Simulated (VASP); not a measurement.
Here is the system:

```xyz
2
Lattice="0.0000 2.5700 2.5700 2.5700 0.0000 2.5700 2.5700 2.5700 0.0000" Properties=species:S:1:pos:R:3 pbc="T T T"
Eu     0.0000     0.0000     0.0000
O      2.5700     2.5700     2.5700
```

All values below come from r2SCAN+rVV10, VASP's PBE PAW potentials (set 64) (plane waves; VASP). Run with 520 eV cut-off, 8×8×8 Γ-centred mesh, Gaussian smearing of 0.050 eV, potentials Eu_2 O.

The 4f electrons are frozen in the core of the lanthanide potential, so 4f levels, which can set the real gap, and their magnetism are missing. Energy and stress use the plane-wave basis of the starting cell.

Q: The ions, cell shape and volume are relaxed. Predict the relaxed structure.

A: 
```xyz
2
Lattice="0.0000 2.4590 2.4590 2.4590 0.0000 2.4590 2.4590 2.4590 0.0000" Properties=species:S:1:pos:R:3 pbc="T T T"
Eu     0.0000     0.0000     0.0000
O      2.4590     2.4590     2.4590
```
Space group Fm-3m (225), at a tolerance of 0.03 Å.

Q: How do energy and volume change from the first to the last step?

A: The energy (σ→0) changes by -93.9 meV/atom and the volume by -12.4 %, in 5 ionic steps.

| step | E(σ→0) (eV) | max force (eV/Å) | pressure (GPa) | volume (Å³) |
|---|---|---|---|---|
| 1 | -39.6670 | 0.000 | -12.59 | 33.95 |
| 2 | -39.7968 | 0.000 | 10.02 | 27.81 |
| 3 | -39.8548 | 0.000 | -0.18 | 29.76 |
| 4 | -39.8547 | 0.000 | 0.17 | 29.68 |
| 5 | -39.8548 | 0.000 | -0.10 | 29.74 |

The compound is EuO in the rock salt structure. This run relaxes it. Symmetry was kept, so distortions that lower it aren't found.
